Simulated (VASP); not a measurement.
OSZICAR of a VASP run on ZrSe$_{2}$:

### OSZICAR
```
       N       E                     dE             d eps       ncg     rms          rms(c)
DAV:   1    -0.195939550075E+02   -0.19594E+02   -0.12330E-03   616   0.592E-01    0.109E-03
DAV:   2    -0.195939548658E+02    0.14172E-06   -0.97846E-08   488   0.308E-03    0.653E-04
DAV:   3    -0.195939551056E+02   -0.23978E-06   -0.20085E-08   312   0.171E-03    0.181E-04
DAV:   4    -0.195939551198E+02   -0.14161E-07   -0.44052E-09   304   0.694E-04
   1 F= -.19593955E+02 E0= -.19593955E+02  d E =-.175257E-11
```

### Question
Which electronic solver shows in the log?

### Answer
It is blocked Davidson (ALGO = Normal, or the opening steps of other solvers). The INCAR had ALGO = Normal.

### Question
Can the final energy be trusted as converged?

### Answer
Self-consistency was reached. It stopped with EDIFF = 1E-6, NELM = 100 (PBE GGA, plane waves, VASP's PBE PAW potentials (set 64)).

The cell is a sheet with vacuum, built from ZrSe2 (1T layered).
